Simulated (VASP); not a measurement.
Calculation: MS2 meta-GGA, VASP's PBE PAW potentials (set 64) (plane waves; VASP 6.6.1).

Input for VASP

**INCAR**
```
# general
SYSTEM  = ZrSe2
PREC    = Accurate
ENCUT   = 520
LREAL   = .False.   # projection in real space or not
LASPH   = .True.   # aspherical one-centre terms

# electronic loop
EDIFF   = 1E-6   # SCF stop (eV)
NELM    = 100   # most electronic steps
ALGO    = Normal
LMAXMIX = 4   # l cut-off of mixed one-centre charges
LMIXTAU = .True.

# smearing
ISMEAR  = 0
SIGMA   = 0.05

# functional
METAGGA = MS2

# ions
IBRION  = 2   # conjugate gradients
NSW     = 60   # most ionic steps
ISIF    = 3   # ions, shape and volume
EDIFFG  = -0.02

# output
LWAVE   = .False.
LCHARG  = .False.
```

File KPOINTS:
```
Regular mesh
0
G
  6 6 3
```

### POSCAR
```
ZrSe2
1
    1.8957863326    -3.2835984797     0.0000000000
    1.8957863326     3.2835984797    -0.0000000000
    0.0000000000    -0.0000000000     6.4188278636
Zr Se
1 2
Direct
  0.0000000000   0.0000000000   0.0000000000
  0.3333330000   0.6666670000   0.2446500724
  0.6666670000   0.3333330000   0.7553499276
```

POTCAR, in this order: Zr_sv Se (PBE.64 set). Program: vasp_std.

Output of the run:

**OUTCAR**
```
 ion  position               nearest neighbor table
   1  0.000  0.000  0.000-   2 2.69   3 2.69   3 2.69   2 2.69   3 2.69   2 2.69
   2  0.333  0.667  0.245-   1 2.69   1 2.69   1 2.69
   3  0.667  0.333  0.755-   1 2.69   1 2.69   1 2.69
  LATTYP: Found a hexagonal cell.
 ALAT       =     3.7915728655
 C/A-ratio  =     1.6929195590
 Subroutine PRICEL returns:
 Original cell was already a primitive cell.
 Subroutine GETGRP returns: Found 12 space group operations
The static configuration has the point symmetry D_3d.
The dynamic configuration has the point symmetry D_3d.
 Subroutine INISYM returns: Found 12 space group operations
 Subroutine IBZKPT returns following result:
 Found     17 irreducible k-points:

 Following reciprocal coordinates:
            Coordinates               Weight
  0.000000  0.000000  0.000000      1.000000
  0.166667  0.000000  0.000000      6.000000
  0.333333 -0.000000  0.000000      6.000000
  0.500000 -0.000000  0.000000      3.000000
  0.166667  0.166667  0.000000      6.000000
  0.333333  0.166667  0.000000     12.000000
  0.333333  0.333333  0.000000      2.000000
...
```

File OSZICAR:
```
       N       E                     dE             d eps       ncg     rms          rms(c)
DAV:   1     0.136412945256E+03    0.13641E+03   -0.10907E+04   544   0.127E+03
DAV:   2    -0.407322748661E+02   -0.17715E+03   -0.17411E+03   744   0.299E+02
DAV:   3    -0.596172602761E+02   -0.18885E+02   -0.18186E+02  1008   0.682E+01
DAV:   4    -0.605209296425E+02   -0.90367E+00   -0.90080E+00   600   0.168E+01
DAV:   5    -0.605554193732E+02   -0.34490E-01   -0.34480E-01   880   0.268E+00    0.630E+01
DAV:   6    -0.370373694000E+02    0.23518E+02   -0.36383E+02   544   0.783E+01    0.304E+01
DAV:   7    -0.271957445693E+02    0.98416E+01   -0.21528E+01   768   0.422E+01    0.196E+01
DAV:   8    -0.306092693779E+02   -0.34135E+01   -0.20448E+01   720   0.304E+01    0.156E+01
DAV:   9    -0.312795260157E+02   -0.67026E+00   -0.25448E+00   768   0.118E+01    0.103E+01
DAV:  10    -0.285723142507E+02    0.27072E+01   -0.24031E+00   568   0.141E+01    0.709E+00
DAV:  11    -0.201861034432E+02    0.83862E+01   -0.70401E+00   560   0.268E+01    0.311E+00
DAV:  12    -0.190615960682E+02    0.11245E+01   -0.66433E+00   544   0.288E+01    0.328E+00
DAV:  13    -0.198417116064E+02   -0.78012E+00   -0.71619E-01   736   0.116E+01    0.352E+00
DAV:  14    -0.199025380794E+02   -0.60826E-01   -0.50406E-02   920   0.192E+00    0.370E+00
DAV:  15    -0.203327573955E+02   -0.43022E+00   -0.30739E-01   544   0.620E+00    0.354E+00
DAV:  16    -0.215832976465E+02   -0.12505E+01   -0.17545E+00   640   0.105E+01    0.353E+00
DAV:  17    -0.214837211291E+02    0.99577E-01   -0.14680E-01   664   0.428E+00    0.249E+00
DAV:  18    -0.215473929045E+02   -0.63672E-01   -0.92911E-02   568   0.367E+00    0.131E+00
DAV:  19    -0.215215812838E+02    0.25812E-01   -0.98989E-02   640   0.329E+00    0.188E+00
DAV:  20    -0.215419680916E+02   -0.20387E-01   -0.15234E-02   880   0.784E-01    0.214E+00
DAV:  21    -0.215466418159E+02   -0.46737E-02   -0.16270E-03   576   0.418E-01    0.220E+00
DAV:  22    -0.215246575290E+02    0.21984E-01   -0.38993E-02   768   0.233E+00    0.974E-01
DAV:  23    -0.215195037648E+02    0.51538E-02   -0.51034E-03   816   0.641E-01    0.804E-01
DAV:  24    -0.215184624561E+02    0.10413E-02   -0.12672E-03   680   0.324E-01    0.695E-01
DAV:  25    -0.215141942338E+02    0.42682E-02   -0.67092E-03   672   0.784E-01    0.536E-01
DAV:  26    -0.215145772634E+02   -0.38303E-03   -0.31611E-03   800   0.617E-01    0.474E-01
DAV:  27    -0.215141002457E+02    0.47702E-03   -0.47090E-04   576   0.239E-01    0.408E-01
DAV:  28    -0.215138838356E+02    0.21641E-03   -0.43825E-04   664   0.196E-01    0.329E-01
DAV:  29    -0.215133720185E+02    0.51182E-03   -0.43581E-04   832   0.172E-01    0.242E-01
DAV:  30    -0.215132694440E+02    0.10257E-03   -0.49868E-04   624   0.224E-01    0.160E-01
DAV:  31    -0.215130776512E+02    0.19179E-03   -0.49176E-04   776   0.186E-01    0.977E-02
DAV:  32    -0.215130644610E+02    0.13190E-04   -0.12852E-04   696   0.108E-01    0.553E-02
DAV:  33    -0.215130654712E+02   -0.10102E-05   -0.65215E-05   688   0.757E-02    0.330E-02
DAV:  34    -0.215130668689E+02   -0.13978E-05   -0.11620E-05   808   0.309E-02    0.273E-02
DAV:  35    -0.215130701297E+02   -0.32608E-05   -0.31139E-06   600   0.201E-02    0.173E-02
DAV:  36    -0.215130707930E+02   -0.66321E-06   -0.10366E-06   336   0.119E-02
   1 F= -.21513071E+02 E0= -.21513071E+02  d E =-.215131E+02
       N       E                     dE             d eps       ncg     rms          rms(c)
DAV:   1    -0.215133703340E+02   -0.30020E-03   -0.22884E-02   552   0.139E+00    0.224E-01
DAV:   2    -0.215130483529E+02    0.32198E-03   -0.14900E-03   648   0.381E-01    0.846E-02
DAV:   3    -0.215129830739E+02    0.65279E-04   -0.87258E-04   816   0.215E-01    0.343E-02
DAV:   4    -0.215129806502E+02    0.24237E-05   -0.11080E-04   584   0.986E-02    0.175E-02
DAV:   5    -0.215130007115E+02   -0.20061E-04   -0.51733E-05   576   0.741E-02    0.154E-02
DAV:   6    -0.215130049777E+02   -0.42662E-05   -0.10427E-05   584   0.328E-02    0.810E-03
DAV:   7    -0.215130066221E+02   -0.16444E-05   -0.94708E-06   584   0.284E-02    0.566E-03
DAV:   8    -0.215130078939E+02   -0.12718E-05   -0.17586E-06   392   0.137E-02    0.834E-04
DAV:   9    -0.215130079195E+02   -0.25608E-07   -0.11434E-07   272   0.313E-03
   2 F= -.21513008E+02 E0= -.21513008E+02  d E =0.628735E-04
       N       E                     dE             d eps       ncg     rms          rms(c)
DAV:   1    -0.215132468521E+02   -0.23896E-03   -0.12098E-02   552   0.101E+00    0.157E-01
DAV:   2    -0.215131004148E+02    0.14644E-03   -0.78172E-04   648   0.275E-01    0.596E-02
DAV:   3    -0.215130713361E+02    0.29079E-04   -0.43896E-04   824   0.151E-01    0.238E-02
DAV:   4    -0.215130662119E+02    0.51242E-05   -0.55250E-05   584   0.696E-02    0.120E-02
DAV:   5    -0.215130758351E+02   -0.96232E-05   -0.27467E-05   584   0.539E-02    0.109E-02
DAV:   6    -0.215130757640E+02    0.71116E-07   -0.52272E-06   584   0.232E-02
   3 F= -.21513076E+02 E0= -.21513076E+02  d E =-.497100E-05
```

**OUTCAR**
```
------------------------ aborting loop because EDIFF is reached ----------------------------------------
  FORCE on cell =-STRESS in cart. coord.  units (eV):
  Direction    XX          YY          ZZ          XY          YZ          ZX
  --------------------------------------------------------------------------------------
  Total        0.0062804      0.0062804      0.0284002     -0.0000000     -0.0000000      0.0000000
  in kB        0.1259913      0.1259913      0.5697334     -0.0000000     -0.0000000      0.0000000
  external PRESSURE =       0.2739053 kB  Pullay stress =       0.0000000 kB
  volume of cell :       79.87
      direct lattice vectors                 reciprocal lattice vectors
     1.895249190 -3.282668121 -0.000000000     0.263817551 -0.152315123  0.000000000
     1.895249190  3.282668121 -0.000000000     0.263817551  0.152315123 -0.000000000
     0.000000000  0.000000000  6.418551625     0.000000000  0.000000000  0.155798389
 POSITION                                       TOTAL-FORCE (eV/Angst)
 -----------------------------------------------------------------------------------
      0.00000     -0.00000      0.00000        -0.000000     -0.000000      0.000000
      1.89525      1.09422      1.57021         0.000000      0.000000     -0.002984
      1.89525     -1.09422      4.84834         0.000000     -0.000000      0.002984
 -----------------------------------------------------------------------------------
    total drift:                               -0.000000     -0.000000      0.000000
  FREE ENERGIE OF THE ION-ELECTRON SYSTEM (eV)
  ---------------------------------------------------
  free  energy   TOTEN  =       -21.5130757640 eV

  energy  without entropy=      -21.5130757640  energy(sigma->0) =      -21.51307576

 reached required accuracy - stopping structural energy minimisation
```
(Selected blocks of OUTCAR.)

**CONTCAR**
```
ZrSe2
   1.00000000000000
     1.8952491900577431   -3.2826681213292623   -0.0000000000000000
     1.8952491900577431    3.2826681213292623   -0.0000000000000000
     0.0000000000000000    0.0000000000000000    6.4185516252814940
  Zr              Se
     1     2
Direct
     0.0000000000000000    0.0000000000000000    0.0000000000000000
     0.3333330000000032    0.6666669999999968    0.2446364775184032
     0.6666669999999968    0.3333330000000032    0.7553635224815968
```

The compound is ZrSe2 in the 1T layered structure. This run relaxes it. Symmetry was kept, so distortions that lower it aren't found. The start is the result of an earlier pass.
